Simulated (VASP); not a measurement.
The input files of a VASP run:

POSCAR:
```
Os
1
    1.3923000000    -2.4115340000     0.0000000000
    1.3923000000     2.4115340000     0.0000000000
    0.0000000000     0.0000000000     4.4064000000
Os
2
Direct
  0.3333330000   0.6666670000   0.2500000000
  0.6666670000   0.3333330000   0.7500000000
```

KPOINTS:
```
Automatic mesh
0
Gamma
11 11 6
0 0 0
```

**INCAR**
```
SYSTEM = Os
PREC = Accurate
ENCUT = 400
EDIFF = 1E-6
NELM = 100
ALGO = Normal
LREAL = .FALSE.
LASPH = .TRUE.
ISMEAR = 1
SIGMA = 0.1
LMAXMIX = 6
LWAVE = .FALSE.
LCHARG = .FALSE.
ISIF = 2
METAGGA = R2SCAN
LEPSILON = .TRUE.
```

POTCAR, in this order: Os (PBE.64 set). Program: vasp_std.

The run wrote:

### standard output
```
 POSCAR found type information on POSCAR Os
 POSCAR found :  1 types and       2 ions
 Reading from existing POTCAR
 Reading from existing POTCAR

 -----------------------------------------------------------------------------
|                                                                             |
|               ----> ADVICE to this user running VASP <----                  |
|                                                                             |
|     You enforced a specific xc type in the INCAR file but a different       |
|     type was found in the POTCAR file.                                      |
|     I HOPE YOU KNOW WHAT YOU ARE DOING!                                     |
|                                                                             |
 -----------------------------------------------------------------------------

 LDA part: xc-table for (None), standard interpolation
 POSCAR, INCAR and KPOINTS ok, starting setup
 WAVECAR not read
 entering main loop
       N       E                     dE             d eps       ncg     rms          rms(c)
DAV:   1    -0.160774188018E+01   -0.16077E+01   -0.68079E+03  1544   0.106E+03
DAV:   2    -0.102971518583E+03   -0.10136E+03   -0.91595E+02  1684   0.371E+02
DAV:   3    -0.108690369181E+03   -0.57189E+01   -0.53315E+01  1852   0.716E+01
DAV:   4    -0.108825737491E+03   -0.13537E+00   -0.13453E+00  1612   0.109E+01
DAV:   5    -0.108827569494E+03   -0.18320E-02   -0.18315E-02  1784   0.104E+00    0.197E+01
DAV:   6    -0.106062448540E+03    0.27651E+01   -0.12673E+00  1604   0.106E+01    0.885E+00
DAV:   7    -0.105896307355E+03    0.16614E+00   -0.49862E-01  1788   0.699E+00    0.840E-01
DAV:   8    -0.105892879238E+03    0.34281E-02   -0.70196E-03  1696   0.654E-01    0.978E-02
DAV:   9    -0.105892385086E+03    0.49415E-03   -0.73494E-04  1644   0.299E-01    0.416E-02
DAV:  10    -0.105892448135E+03   -0.63048E-04   -0.28002E-04  1652   0.157E-01    0.209E-02
DAV:  11    -0.105892425005E+03    0.23129E-04   -0.89085E-06  1620   0.341E-02    0.855E-03
DAV:  12    -0.105892420210E+03    0.47957E-05   -0.16028E-06   868   0.184E-02    0.222E-03
DAV:  13    -0.105892419469E+03    0.74056E-06   -0.28541E-07   772   0.491E-03
   1 F= -.10589242E+03 E0= -.10589318E+03  d E =0.227010E-02

 -----------------------------------------------------------------------------
|                                                                             |
|     EEEEEEE  RRRRRR   RRRRRR   OOOOOOO  RRRRRR      ###     ###     ###     |
|     E        R     R  R     R  O     O  R     R     ###     ###     ###     |
|     E        R     R  R     R  O     O  R     R     ###     ###     ###     |
|     EEEEE    RRRRRR   RRRRRR   O     O  RRRRRR       #       #       #      |
|     E        R   R    R   R    O     O  R   R                               |
|     E        R    R   R    R   O     O  R    R      ###     ###     ###     |
|     EEEEEEE  R     R  R     R  OOOOOOO  R     R     ###     ###     ###     |
|                                                                             |
|     You have switched on METAGGA and linear-response routines. This         |
|     combination is currently not supported. If you have selected            |
|     LEPSILON=.TRUE., you can try using LCALCEPS=.TRUE. instead. In all      |
|     other cases, VASP will stop. SOOO sorry...                              |
|                                                                             |
|       ---->  I REFUSE TO CONTINUE WITH THIS SICK JOB ... BYE!!! <----       |
|                                                                             |
 -----------------------------------------------------------------------------
```

Read the log: what went wrong, and how is it fixed?

The cause: LEPSILON was set with a meta-GGA. VASP stops with an error: You have switched on METAGGA and linear-response routines. This combination is currently not supported. If you have selected LEPSILON=.TRUE., you can try using LCALCEPS=.TRUE. instead. In all other cases, VASP will stop. SOOO sorry... ----> I REFUSE TO CONTINUE WITH THIS SICK JOB ... BYE!!! <---- To mend it, remove LEPSILON: Os is a metal, so it has no finite static dielectric constant to compute. For an insulator, use a GGA with LEPSILON, or finite fields (LCALCEPS) with the meta-GGA. The plain static run on this cell (PBE GGA, plane waves, VASP's PBE PAW potentials (set 64)) converges, and its OSZICAR ends with
```
   1 F= -.22436806E+02 E0= -.22437619E+02  d E =0.243932E-02
```

The compound is Os in the hcp structure. The cell was not relaxed at this level.
